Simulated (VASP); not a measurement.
A convergence study with VASP on PbTe (rock salt): one setting is varied, all else stays as given below, so the limit is that of these other settings. The cell's lengths are 1 % over those of the tabulated start and one atom is moved, so it is off equilibrium.

```
PbTe
1.0
    0.00000     3.26230     3.26230
    3.26230     0.00000     3.26230
    3.26230     3.26230     0.00000
Te Pb
1 1
Direct
  0.50000   0.50000   0.50000
  0.99071   0.00929   0.00929
```

Method: PBE GGA, VASP's PBE PAW potentials (set 64) (plane waves; VASP 6.6.1). The tightest run used: 1000 eV cut-off, 8×8×8 Γ-centred mesh, Gaussian smearing of 0.050 eV, potentials Te Pb_d.

Unless said otherwise, spin-orbit coupling is left out, though it shifts the bands of the heavy elements here. Gaps are read on the run's mesh, which can miss a band edge.

**Question.** The settings run are ENCUT = 150; ENCUT = 200; ENCUT = 250; ENCUT = 300; ENCUT = 350; ENCUT = 400; ENCUT = 450; ENCUT = 500; ENCUT = 550; ENCUT = 600; ENCUT = 650; ENCUT = 700; ENCUT = 750; ENCUT = 800; ENCUT = 850; ENCUT = 1000. From which on does the stress (every component) stay within 0.1 GPa of the tightest run?

**Answer.** From ENCUT = 400 on: it is off by 0.04 there and by no more than 0.1 in any finer run, while ENCUT = 350 is off by 0.26.
```
setting       E (eV/atom)  pressure (GPa)  gap on the mesh (eV)  plane waves  difference judged (GPa)
------------  -----------  --------------  --------------------  -----------  -----------------------
ENCUT = 150       -0.9895         -138.91                 0.914          303                   139.79
ENCUT = 200       -3.6979           -9.10                 0.822          459                     9.97
ENCUT = 250       -3.7580            0.80                 0.812          636                     0.07
ENCUT = 300       -3.7584            0.56                 0.813          869                     0.30
ENCUT = 350       -3.7584            0.61                 0.813         1056                     0.26
ENCUT = 400       -3.7593            0.82                 0.812         1283                     0.04
ENCUT = 450       -3.7595            0.87                 0.812         1540                     0.00
ENCUT = 500       -3.7594            0.84                 0.812         1807                     0.03
ENCUT = 550       -3.7593            0.84                 0.813         2085                     0.03
ENCUT = 600       -3.7594            0.86                 0.813         2337                     0.01
ENCUT = 650       -3.7594            0.87                 0.813         2655                     0.00
ENCUT = 700       -3.7594            0.87                 0.813         2954                     0.00
ENCUT = 750       -3.7593            0.86                 0.813         3287                     0.00
ENCUT = 800       -3.7594            0.86                 0.813         3593                     0.00
ENCUT = 850       -3.7593            0.87                 0.813         3940                     0.00
ENCUT = 1000      -3.7593            0.87                 0.813         5029                     0.00
```

Left out are rungs that failed or repeat a setting and relaxations that didn't move; long series are thinned to 24 rows.

The compound is PbTe in the rock salt structure. The cell was not relaxed at this level, it is distorted from the ideal structure.
